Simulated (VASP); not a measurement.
## RbCdCl₃ (strained cubic perovskite): one PBE single-point calculation in two programs

```
CELL_PARAMETERS angstrom
5.47298 0.00000 0.00000
0.00000 5.21237 0.00000
0.00000 0.00000 5.21237
ATOMIC_POSITIONS crystal
Rb 0.00000 0.00000 0.00000
Cd 0.50000 0.50000 0.50000
Cl 0.50000 0.50000 0.00000
Cl 0.50000 0.00000 0.50000
Cl 0.00000 0.50000 0.50000
```

The two codes use different PAW datasets and cutoffs. VASP's cell holds 42 valence electrons and the unnamed code's 50. The unnamed code's stress includes a Pulay correction; VASP's doesn't.

Cutoffs: 520 eV in VASP, 420 eV in the unnamed code. k meshes: 6×6×6 and 6×6×6.

```json
{"": "gap between bands v and c", "VASP": "1.67 eV", "unnamed code": "1.68 eV"}
{"": "least direct gap", "VASP": "2.26 eV", "unnamed code": "2.27 eV"}
{"": "pressure", "VASP": "-0.1 GPa", "unnamed code": "-0.2 GPa"}
```

Band v is the last that the valence electrons fill when counted band by band, and c is the next. Levels in eV from the top of v, the unnamed code:

```tsv
point	v−1	v	c	c+1
Γ	-0.60	-0.59	1.68	5.30
X	-0.71	-0.68	4.34	6.92
M	-0.25	-0.13	5.75	6.92
R	-0.15	0.00	5.89	6.21
```

VASP:

| point | v−1 | v | c | c+1 |
| --- | --- | --- | --- | --- |
| Γ | -0.60 | -0.58 | 1.67 | 5.30 |
| X | -0.71 | -0.69 | 4.34 | 6.92 |
| M | -0.26 | -0.13 | 5.75 | 6.93 |
| R | -0.15 | 0.00 | 5.90 | 6.22 |

Time and hardware: the PBE single point behind this (5 atoms in its input) took 2.7 min of wall time on one MPI rank of Intel Xeon Platinum 8488C. Command: `mpirun -np 1 vasp_std`. The host was shared with other jobs, which can slow a run.
